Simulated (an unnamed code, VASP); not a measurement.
# Cross-check of ZnO between VASP and the unnamed code, part 2 of 3

One calculation is typed for both programs; each brings its own data sets. How far apart do they land? The cell is taken from a series of runs on this material, whose earlier steps may have relaxed, scaled, displaced or heated it; both programs get it as it stands.

VASP 6.6.1 and the unnamed code.

So far: The starting structure; the unnamed code: relaxation of cell and atoms, LDA.

### 3. VASP: relaxation of cell and atoms, LDA

Level of this step: LDA; plane waves and PAW (O, Zn) (VASP).

The same cell, functional (in two slightly different forms) and mesh now go to VASP, with its own data sets.

Lines of VASP's logs that name or quote its potential files are left out.

INCAR reads:

```
SYSTEM = ZnO
PREC = Accurate
ENCUT = 600
EDIFF = 1E-07
NELM = 120
ISMEAR = 0
SIGMA = 0.01
LREAL = .FALSE.
ALGO = Normal
GGA = PW92
NBANDS = 44
LORBIT = 11
LWAVE = .FALSE.
LCHARG = .FALSE.
ISIF = 3
ISYM = 2
IBRION = 2
NSW = 80
EDIFFG = -0.005
LASPH = .TRUE.
GGA_COMPAT = .FALSE.
NELMIN = 4
EFERMI = MIDGAP
KPAR = 2
```

POSCAR reads:

```
ZnO
1.0
    3.1871780000      0.0000000000      0.0000000000
    0.0000000000      5.5205430000      0.0000000000
    0.0000000000      0.0000000000      5.1532030000
O Zn
4 4
Direct
    0.0000103251      0.3333367297      0.3781967739
    0.5000103251      0.8333367298      0.3781967739
    0.5000103251      0.1666631797      0.8781967739
    0.0000103251      0.6666631797      0.8781967739
    0.0000103251      0.3333336503      0.9998032777
    0.5000103251      0.8333336503      0.9998032777
    0.5000103251      0.1666662591      0.4998032777
    0.0000103251      0.6666662591      0.4998032777
```

KPOINTS reads:

```
Points of the shifted mesh
200
Reciprocal
 0.0625000000  0.1000000000  0.1000000000 1
 0.0625000000  0.1000000000  0.3000000000 1
 0.0625000000  0.1000000000  0.5000000000 1
 0.0625000000  0.1000000000  0.7000000000 1
 0.0625000000  0.1000000000  0.9000000000 1
 0.0625000000  0.3000000000  0.1000000000 1
 0.0625000000  0.3000000000  0.3000000000 1
 0.0625000000  0.3000000000  0.5000000000 1
 0.0625000000  0.3000000000  0.7000000000 1
 0.0625000000  0.3000000000  0.9000000000 1
 0.0625000000  0.5000000000  0.1000000000 1
 0.0625000000  0.5000000000  0.3000000000 1
 0.0625000000  0.5000000000  0.5000000000 1
 0.0625000000  0.5000000000  0.7000000000 1
 0.0625000000  0.5000000000  0.9000000000 1
 0.0625000000  0.7000000000  0.1000000000 1
 0.0625000000  0.7000000000  0.3000000000 1
 0.0625000000  0.7000000000  0.5000000000 1
 0.0625000000  0.7000000000  0.7000000000 1
 0.0625000000  0.7000000000  0.9000000000 1
 0.0625000000  0.9000000000  0.1000000000 1
 0.0625000000  0.9000000000  0.3000000000 1
 0.0625000000  0.9000000000  0.5000000000 1
 0.0625000000  0.9000000000  0.7000000000 1
 0.0625000000  0.9000000000  0.9000000000 1
 0.1875000000  0.1000000000  0.1000000000 1
 0.1875000000  0.1000000000  0.3000000000 1
 0.1875000000  0.1000000000  0.5000000000 1
 0.1875000000  0.1000000000  0.7000000000 1
 0.1875000000  0.1000000000  0.9000000000 1
 0.1875000000  0.3000000000  0.1000000000 1
 0.1875000000  0.3000000000  0.3000000000 1
 0.1875000000  0.3000000000  0.5000000000 1
 0.1875000000  0.3000000000  0.7000000000 1
 0.1875000000  0.3000000000  0.9000000000 1
 0.1875000000  0.5000000000  0.1000000000 1
 0.1875000000  0.5000000000  0.3000000000 1
 0.1875000000  0.5000000000  0.5000000000 1
 0.1875000000  0.5000000000  0.7000000000 1
 0.1875000000  0.5000000000  0.9000000000 1
 0.1875000000  0.7000000000  0.1000000000 1
 0.1875000000  0.7000000000  0.3000000000 1
 0.1875000000  0.7000000000  0.5000000000 1
 0.1875000000  0.7000000000  0.7000000000 1
 0.1875000000  0.7000000000  0.9000000000 1
 0.1875000000  0.9000000000  0.1000000000 1
 0.1875000000  0.9000000000  0.3000000000 1
 0.1875000000  0.9000000000  0.5000000000 1
 0.1875000000  0.9000000000  0.7000000000 1
 0.1875000000  0.9000000000  0.9000000000 1
 0.3125000000  0.1000000000  0.1000000000 1
 0.3125000000  0.1000000000  0.3000000000 1
 0.3125000000  0.1000000000  0.5000000000 1
 0.3125000000  0.1000000000  0.7000000000 1
 0.3125000000  0.1000000000  0.9000000000 1
 0.3125000000  0.3000000000  0.1000000000 1
 0.3125000000  0.3000000000  0.3000000000 1
 0.3125000000  0.3000000000  0.5000000000 1
 0.3125000000  0.3000000000  0.7000000000 1
 0.3125000000  0.3000000000  0.9000000000 1
 0.3125000000  0.5000000000  0.1000000000 1
 0.3125000000  0.5000000000  0.3000000000 1
 0.3125000000  0.5000000000  0.5000000000 1
 0.3125000000  0.5000000000  0.7000000000 1
 0.3125000000  0.5000000000  0.9000000000 1
 0.3125000000  0.7000000000  0.1000000000 1
 0.3125000000  0.7000000000  0.3000000000 1
 0.3125000000  0.7000000000  0.5000000000 1
 0.3125000000  0.7000000000  0.7000000000 1
 0.3125000000  0.7000000000  0.9000000000 1
 0.3125000000  0.9000000000  0.1000000000 1
 0.3125000000  0.9000000000  0.3000000000 1
 0.3125000000  0.9000000000  0.5000000000 1
 0.3125000000  0.9000000000  0.7000000000 1
 0.3125000000  0.9000000000  0.9000000000 1
 0.4375000000  0.1000000000  0.1000000000 1
 0.4375000000  0.1000000000  0.3000000000 1
 0.4375000000  0.1000000000  0.5000000000 1
 0.4375000000  0.1000000000  0.7000000000 1
 0.4375000000  0.1000000000  0.9000000000 1
 0.4375000000  0.3000000000  0.1000000000 1
 0.4375000000  0.3000000000  0.3000000000 1
 0.4375000000  0.3000000000  0.5000000000 1
 0.4375000000  0.3000000000  0.7000000000 1
 0.4375000000  0.3000000000  0.9000000000 1
 0.4375000000  0.5000000000  0.1000000000 1
 0.4375000000  0.5000000000  0.3000000000 1
 0.4375000000  0.5000000000  0.5000000000 1
 0.4375000000  0.5000000000  0.7000000000 1
 0.4375000000  0.5000000000  0.9000000000 1
 0.4375000000  0.7000000000  0.1000000000 1
 0.4375000000  0.7000000000  0.3000000000 1
 0.4375000000  0.7000000000  0.5000000000 1
 0.4375000000  0.7000000000  0.7000000000 1
 0.4375000000  0.7000000000  0.9000000000 1
 0.4375000000  0.9000000000  0.1000000000 1
 0.4375000000  0.9000000000  0.3000000000 1
 0.4375000000  0.9000000000  0.5000000000 1
 0.4375000000  0.9000000000  0.7000000000 1
 0.4375000000  0.9000000000  0.9000000000 1
 0.5625000000  0.1000000000  0.1000000000 1
 0.5625000000  0.1000000000  0.3000000000 1
 0.5625000000  0.1000000000  0.5000000000 1
 0.5625000000  0.1000000000  0.7000000000 1
 0.5625000000  0.1000000000  0.9000000000 1
 0.5625000000  0.3000000000  0.1000000000 1
 0.5625000000  0.3000000000  0.3000000000 1
 0.5625000000  0.3000000000  0.5000000000 1
 0.5625000000  0.3000000000  0.7000000000 1
 0.5625000000  0.3000000000  0.9000000000 1
 0.5625000000  0.5000000000  0.1000000000 1
 0.5625000000  0.5000000000  0.3000000000 1
 0.5625000000  0.5000000000  0.5000000000 1
 0.5625000000  0.5000000000  0.7000000000 1
 0.5625000000  0.5000000000  0.9000000000 1
 0.5625000000  0.7000000000  0.1000000000 1
 0.5625000000  0.7000000000  0.3000000000 1
 0.5625000000  0.7000000000  0.5000000000 1
 0.5625000000  0.7000000000  0.7000000000 1
 0.5625000000  0.7000000000  0.9000000000 1
 0.5625000000  0.9000000000  0.1000000000 1
 0.5625000000  0.9000000000  0.3000000000 1
 0.5625000000  0.9000000000  0.5000000000 1
 0.5625000000  0.9000000000  0.7000000000 1
 0.5625000000  0.9000000000  0.9000000000 1
 0.6875000000  0.1000000000  0.1000000000 1
 0.6875000000  0.1000000000  0.3000000000 1
 0.6875000000  0.1000000000  0.5000000000 1
 0.6875000000  0.1000000000  0.7000000000 1
 0.6875000000  0.1000000000  0.9000000000 1
 0.6875000000  0.3000000000  0.1000000000 1
 0.6875000000  0.3000000000  0.3000000000 1
 0.6875000000  0.3000000000  0.5000000000 1
 0.6875000000  0.3000000000  0.7000000000 1
 0.6875000000  0.3000000000  0.9000000000 1
 0.6875000000  0.5000000000  0.1000000000 1
 0.6875000000  0.5000000000  0.3000000000 1
 0.6875000000  0.5000000000  0.5000000000 1
 0.6875000000  0.5000000000  0.7000000000 1
 0.6875000000  0.5000000000  0.9000000000 1
 0.6875000000  0.7000000000  0.1000000000 1
 0.6875000000  0.7000000000  0.3000000000 1
 0.6875000000  0.7000000000  0.5000000000 1
 0.6875000000  0.7000000000  0.7000000000 1
 0.6875000000  0.7000000000  0.9000000000 1
 0.6875000000  0.9000000000  0.1000000000 1
 0.6875000000  0.9000000000  0.3000000000 1
 0.6875000000  0.9000000000  0.5000000000 1
 0.6875000000  0.9000000000  0.7000000000 1
 0.6875000000  0.9000000000  0.9000000000 1
 0.8125000000  0.1000000000  0.1000000000 1
 0.8125000000  0.1000000000  0.3000000000 1
 0.8125000000  0.1000000000  0.5000000000 1
 0.8125000000  0.1000000000  0.7000000000 1
 0.8125000000  0.1000000000  0.9000000000 1
 0.8125000000  0.3000000000  0.1000000000 1
 0.8125000000  0.3000000000  0.3000000000 1
 0.8125000000  0.3000000000  0.5000000000 1
 0.8125000000  0.3000000000  0.7000000000 1
 0.8125000000  0.3000000000  0.9000000000 1
 0.8125000000  0.5000000000  0.1000000000 1
 0.8125000000  0.5000000000  0.3000000000 1
 0.8125000000  0.5000000000  0.5000000000 1
 0.8125000000  0.5000000000  0.7000000000 1
 0.8125000000  0.5000000000  0.9000000000 1
 0.8125000000  0.7000000000  0.1000000000 1
 0.8125000000  0.7000000000  0.3000000000 1
 0.8125000000  0.7000000000  0.5000000000 1
 0.8125000000  0.7000000000  0.7000000000 1
 0.8125000000  0.7000000000  0.9000000000 1
 0.8125000000  0.9000000000  0.1000000000 1
 0.8125000000  0.9000000000  0.3000000000 1
 0.8125000000  0.9000000000  0.5000000000 1
 0.8125000000  0.9000000000  0.7000000000 1
 0.8125000000  0.9000000000  0.9000000000 1
 0.9375000000  0.1000000000  0.1000000000 1
 0.9375000000  0.1000000000  0.3000000000 1
 0.9375000000  0.1000000000  0.5000000000 1
 0.9375000000  0.1000000000  0.7000000000 1
 0.9375000000  0.1000000000  0.9000000000 1
 0.9375000000  0.3000000000  0.1000000000 1
 0.9375000000  0.3000000000  0.3000000000 1
 0.9375000000  0.3000000000  0.5000000000 1
 0.9375000000  0.3000000000  0.7000000000 1
 0.9375000000  0.3000000000  0.9000000000 1
 0.9375000000  0.5000000000  0.1000000000 1
 0.9375000000  0.5000000000  0.3000000000 1
 0.9375000000  0.5000000000  0.5000000000 1
 0.9375000000  0.5000000000  0.7000000000 1
 0.9375000000  0.5000000000  0.9000000000 1
 0.9375000000  0.7000000000  0.1000000000 1
 0.9375000000  0.7000000000  0.3000000000 1
 0.9375000000  0.7000000000  0.5000000000 1
 0.9375000000  0.7000000000  0.7000000000 1
 0.9375000000  0.7000000000  0.9000000000 1
 0.9375000000  0.9000000000  0.1000000000 1
 0.9375000000  0.9000000000  0.3000000000 1
 0.9375000000  0.9000000000  0.5000000000 1
 0.9375000000  0.9000000000  0.7000000000 1
 0.9375000000  0.9000000000  0.9000000000 1
```

The projector-augmented-wave data sets are O and Zn (LDA family, release 64).

Launch:

```sh
$ mpirun -np 2 vasp_std
```

Log:

```text
[banner, memory and clock lines left out]
running    2 mpi-ranks, on    1 nodes
 distrk:  each k-point on    1 cores,    2 groups
 distr:  one band on    1 cores,    1 groups

 POSCAR found type information on POSCAR O Zn
 POSCAR found :  2 types and       8 ions
|                                                                             |
|               ----> ADVICE to this user running VASP <----                  |
|                                                                             |
|     You enforced a specific xc type in the INCAR file but a different       |
|     [... a line on the potential file left out ...]
|     I HOPE YOU KNOW WHAT YOU ARE DOING!                                     |
|                                                                             |

 LDA part: xc-table for (Slater(with rela. corr.)+PW92), standard interpolation
 POSCAR, INCAR and KPOINTS ok, starting setup
 FFT: planning ... GRIDC
 FFT: planning ... GRID_SOFT
 FFT: planning ... GRID
 WAVECAR not read
 entering main loop
       N       E                     dE             d eps       ncg     rms          rms(c)
DAV:   1     0.807073085388E+03    0.80707E+03   -0.38352E+04 17648   0.268E+03
DAV:   2     0.812174767568E+02   -0.72586E+03   -0.69561E+03 17864   0.597E+02
DAV:   3    -0.415816957579E+02   -0.12280E+03   -0.12036E+03 18540   0.221E+02
DAV:   4    -0.484663275252E+02   -0.68846E+01   -0.68348E+01 20856   0.539E+01
DAV:   5    -0.485413858324E+02   -0.75058E-01   -0.74957E-01 19684   0.592E+00    0.221E+01
DAV:   6    -0.421439492785E+02    0.63974E+01   -0.20576E+01 28288   0.717E+01    0.141E+01
DAV:   7    -0.424800841369E+02   -0.33613E+00   -0.56054E+00 18332   0.194E+01    0.826E+00
DAV:   8    -0.424927203051E+02   -0.12636E-01   -0.18570E+00 23584   0.964E+00    0.275E+00
DAV:   9    -0.423430007615E+02    0.14972E+00   -0.42630E-01 27420   0.916E+00    0.568E-01
DAV:  10    -0.423510442996E+02   -0.80435E-02   -0.13771E-01 18384   0.209E+00    0.171E-01
DAV:  11    -0.423507778898E+02    0.26641E-03   -0.40192E-03 20040   0.455E-01    0.773E-02
DAV:  12    -0.423507284047E+02    0.49485E-04   -0.31400E-04 20256   0.344E-01    0.379E-02
DAV:  13    -0.423507133266E+02    0.15078E-04   -0.18553E-04 25232   0.124E-01    0.208E-02
DAV:  14    -0.423507086902E+02    0.46365E-05   -0.22467E-05 19548   0.369E-02    0.949E-03
DAV:  15    -0.423507080028E+02    0.68737E-06   -0.25977E-06 19620   0.957E-03    0.458E-03
DAV:  16    -0.423507078999E+02    0.10293E-06   -0.73312E-08 10760   0.400E-03    0.377E-03
DAV:  17    -0.423507076970E+02    0.20288E-06   -0.12799E-06 19708   0.688E-03    0.368E-04
DAV:  18    -0.423507077042E+02   -0.71886E-08   -0.72885E-08  9472   0.212E-03
   1 F= -.42350708E+02 E0= -.42350708E+02  d E =-.423507E+02
 curvature:   0.00 expect dE= 0.000E+00 dE for cont linesearch  0.000E+00
 trial: gam= 0.00000 g(F)=  0.623E-06 g(S)=  0.471E-02 ort = 0.000E+00 (trialstep = 0.100E+01)
 search vector abs. value=  0.471E-02
 bond charge predicted
       N       E                     dE             d eps       ncg     rms          rms(c)
DAV:   1    -0.424196961011E+02   -0.68988E-01   -0.98931E-01 21440   0.146E+01    0.188E+00
DAV:   2    -0.423591904458E+02    0.60506E-01   -0.22811E-01 21596   0.758E+00    0.706E-01
DAV:   3    -0.423536802665E+02    0.55102E-02   -0.35113E-03 22624   0.130E+00    0.398E-01
DAV:   4    -0.423514611662E+02    0.22191E-02   -0.22055E-03 26400   0.623E-01    0.365E-02
DAV:   5    -0.423514974751E+02   -0.36309E-04   -0.70222E-04 19692   0.225E-01    0.176E-02
DAV:   6    -0.423514982192E+02   -0.74406E-06   -0.34467E-05 20696   0.101E-01    0.635E-03
DAV:   7    -0.423514993734E+02   -0.11542E-05   -0.83372E-06 21824   0.269E-02    0.474E-03
DAV:   8    -0.423514989850E+02    0.38841E-06   -0.18667E-06 20112   0.124E-02    0.157E-03
DAV:   9    -0.423514989676E+02    0.17368E-07   -0.16205E-07  9828   0.676E-03
   2 F= -.42351499E+02 E0= -.42351499E+02  d E =-.791263E-03
 trial-energy change:   -0.000791  1 .order   -0.000755   -0.004710    0.003201
 step:   0.6020(harm=  0.5954)  dis= 0.00004  next Energy=   -42.352134 (dE=-0.143E-02)
 bond charge predicted
       N       E                     dE             d eps       ncg     rms          rms(c)
DAV:   1    -0.423630084516E+02   -0.11509E-01   -0.15624E-01 21712   0.576E+00    0.756E-01
DAV:   2    -0.423533199053E+02    0.96885E-02   -0.37411E-02 21580   0.307E+00    0.277E-01
DAV:   3    -0.423524630954E+02    0.85681E-03   -0.52953E-04 22800   0.470E-01    0.156E-01
DAV:   4    -0.423521135235E+02    0.34957E-03   -0.36375E-04 27076   0.247E-01    0.155E-02
DAV:   5    -0.423521182017E+02   -0.46781E-05   -0.10703E-04 18660   0.852E-02    0.746E-03
DAV:   6    -0.423521182461E+02   -0.44485E-07   -0.67949E-06 21604   0.391E-02    0.238E-03
DAV:   7    -0.423521183848E+02   -0.13865E-06   -0.86117E-07 18708   0.109E-02    0.113E-03
DAV:   8    -0.423521183732E+02    0.11545E-07   -0.45348E-08  9520   0.515E-03
   3 F= -.42352118E+02 E0= -.42352118E+02  d E =-.141067E-02
 curvature:  -0.30 expect dE=-0.642E-06 dE for cont linesearch -0.625E-06
 trial: gam= 0.00000 g(F)=  0.361E-08 g(S)=  0.215E-05 ort =-0.994E-04 (trialstep = 0.920E+00)
 search vector abs. value=  0.216E-05
 reached required accuracy - stopping structural energy minimisation
```

[end of part 2 of 3]

[Lines on the potential files, build, host, timing and source positions are cut from VASP's logs without a mark.]

[Logs are printed without paths, hosts, clocks, repeated set-up lines and the standing remarks that a program may print on its own settings, such as how far it seeks lower states.]

[Hosts, paths, dates, database ids (printed as entryN), source tags and the programs' standing remarks are cut or masked in the printed files.]

[VASP runs that did not converge can be left out without a line of their own.]
